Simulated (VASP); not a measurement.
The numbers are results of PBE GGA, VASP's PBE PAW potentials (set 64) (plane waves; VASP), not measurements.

VASP ran on this input.

INCAR:
```
ALGO=Normal
EDIFF=1E-6
ENCUT=400
GGA=PE
ISIF=2
ISMEAR=1
LASPH=.TRUE.
LCHARG=.FALSE.
LMAXMIX=4
LREAL=.FALSE.
LWAVE=.FALSE.
NELM=100
PREC=Accurate
SIGMA=0.1
SYSTEM=PdIn
```

### KPOINTS
```
Automatic mesh
0
Gamma
10 10 10
0 0 0
```

**POSCAR**
```
PdIn
1
    3.2110240000     0.0000000000     0.0000000000
    0.0000000000     3.3210570000     0.0000000000
    0.0000000000     0.0000000000     3.2532660000
In Pd
1 1
Direct
  0.5000000000   0.5000000000   0.5000000000
  0.0213450000   0.0000000000   0.0000000000
```

POTCAR, in this order: In_d Pd (PBE.64 set). Program: vasp_std.

Output

**OSZICAR**
```
       N       E                     dE             d eps       ncg     rms          rms(c)
DAV:   1     0.145185356996E+03    0.14519E+03   -0.97571E+03  6647   0.167E+03
DAV:   2    -0.219529792393E+01   -0.14738E+03   -0.14362E+03  6753   0.370E+02
DAV:   3    -0.881343159503E+01   -0.66181E+01   -0.65827E+01  8454   0.868E+01
DAV:   4    -0.892144746574E+01   -0.10802E+00   -0.10800E+00  7760   0.105E+01
DAV:   5    -0.892702990456E+01   -0.55824E-02   -0.55824E-02  9699   0.211E+00    0.668E+00
DAV:   6    -0.875627655982E+01    0.17075E+00   -0.41788E-01  7670   0.992E+00    0.316E+00
DAV:   7    -0.872070259721E+01    0.35574E-01   -0.74388E-02  8536   0.535E+00    0.138E+00
DAV:   8    -0.871411872645E+01    0.65839E-02   -0.19799E-02  7369   0.142E+00    0.389E-01
DAV:   9    -0.871339278854E+01    0.72594E-03   -0.19085E-03  8314   0.778E-01    0.549E-02
DAV:  10    -0.871339671918E+01   -0.39306E-05   -0.46879E-05  8661   0.113E-01    0.242E-02
DAV:  11    -0.871339772660E+01   -0.10074E-05   -0.51512E-06  7411   0.234E-02    0.346E-03
DAV:  12    -0.871339809879E+01   -0.37218E-06   -0.37820E-07  4115   0.679E-03
   1 F= -.87133981E+01 E0= -.87133421E+01  d E =-.167982E-03
```

File OUTCAR:
```
------------------------ aborting loop because EDIFF is reached ----------------------------------------
  FORCE on cell =-STRESS in cart. coord.  units (eV):
  Direction    XX          YY          ZZ          XY          YZ          ZX
  --------------------------------------------------------------------------------------
  Total        1.1221067      1.1409842      1.1489049      0.0000000      0.0000000      0.0000000
  in kB       51.8209382     52.6927382     53.0585316      0.0000000      0.0000000      0.0000000
  external PRESSURE =      52.5240693 kB  Pullay stress =       0.0000000 kB
  volume of cell :       34.69
      direct lattice vectors                 reciprocal lattice vectors
     3.211024000  0.000000000  0.000000000     0.311427134  0.000000000  0.000000000
     0.000000000  3.321057000  0.000000000     0.000000000  0.301108954  0.000000000
     0.000000000  0.000000000  3.253266000     0.000000000  0.000000000  0.307383411
 POSITION                                       TOTAL-FORCE (eV/Angst)
 -----------------------------------------------------------------------------------
      1.60551      1.66053      1.62663         0.290437      0.000000      0.000000
      0.06854      0.00000      0.00000        -0.290437      0.000000      0.000000
 -----------------------------------------------------------------------------------
    total drift:                                0.000006      0.000000      0.000000
  FREE ENERGIE OF THE ION-ELECTRON SYSTEM (eV)
  ---------------------------------------------------
  free  energy   TOTEN  =        -8.7133980988 eV

  energy  without entropy=       -8.7132301165  energy(sigma->0) =       -8.71334210
```
(Selected blocks of OUTCAR.)

The compound is PdIn in the CsCl type structure. The cell was not relaxed at this level, atoms are displaced from their ideal sites. The electron count is odd and the run is not spin-polarised, which forces a metal.
